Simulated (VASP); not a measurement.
A convergence study with VASP on Fe$_{3}$Ge (space group P4mm): a few settings are varied, all else stays as given below, so the limit is that of these other settings. The cell's lengths are 1 % over those of the tabulated start and one atom is moved, so it is off equilibrium.

```yaml
crystal:
  lattice:
    - [3.69711, 0.00000, 0.00000]
    - [0.00000, 3.69711, 0.00000]
    - [0.00000, 0.00000, 3.69711]
  atoms:
    - { symbol: Fe, position: [0.00000, 0.50000, 0.50000] }
    - { symbol: Fe, position: [0.50000, 0.00000, 0.50000] }
    - { symbol: Fe, position: [0.50000, 0.50000, 0.00000] }
    - { symbol: Ge, position: [0.01639, 0.00000, 0.00000] }
```

Level of theory: PBEsol GGA, VASP's PBE PAW potentials (set 64) (plane waves; VASP 6.6.1). The last row used: LREAL = Auto, 600 eV cut-off, 7×7×7 Γ-centred mesh, first-order Methfessel-Paxton smearing of 0.10 eV, potentials Fe Ge_d.

```csv
setting,E (eV/atom),pressure (GPa),largest force (eV/Å),moment (μB),plane waves
"ENCUT = 300, LREAL = .FALSE., PREC = Normal",-8.0004,-15.96,0.397,6.539,619
"ENCUT = 400, LREAL = .FALSE., PREC = Normal",-7.9953,-15.83,0.400,6.537,939
"ENCUT = 500, LREAL = .FALSE., PREC = Normal",-7.9950,-15.33,0.398,6.537,1309
"ENCUT = 600, LREAL = .FALSE., PREC = Normal",-7.9949,-15.34,0.397,6.536,1743
"ENCUT = 500, LREAL = .FALSE., PREC = Accurate",-7.9950,-15.33,0.397,6.537,1309
"ENCUT = 600, LREAL = .FALSE., PREC = Accurate",-7.9948,-15.34,0.397,6.536,1743
"ENCUT = 300, LREAL = Auto, PREC = Normal",-8.0002,-15.97,0.397,6.539,619
"ENCUT = 400, LREAL = Auto, PREC = Normal",-7.9952,(withheld),0.400,(withheld),939
"ENCUT = 500, LREAL = Auto, PREC = Normal",-7.9947,-15.32,0.398,6.537,1309
"ENCUT = 600, LREAL = Auto, PREC = Normal",-7.9954,-15.35,0.398,6.536,1743
"ENCUT = 300, LREAL = Auto, PREC = Accurate",-8.0003,-16.02,0.397,6.539,619
"ENCUT = 400, LREAL = Auto, PREC = Accurate",-7.9957,-15.79,0.397,6.537,939
"ENCUT = 500, LREAL = Auto, PREC = Accurate",-7.9952,-15.33,0.397,6.537,1309
"ENCUT = 600, LREAL = Auto, PREC = Accurate",-7.9953,(withheld),0.397,6.536,1743
```

Complete the blanks.

- ENCUT = 400, LREAL = Auto, PREC = Normal, pressure (GPa): -15.73
- ENCUT = 400, LREAL = Auto, PREC = Normal, moment (μB): 6.538
- ENCUT = 600, LREAL = Auto, PREC = Accurate, pressure (GPa): -15.38

The structure comes from a computed database's Fe3Ge entry; how it stands against other phases isn't given here. The cell was not relaxed at this level.
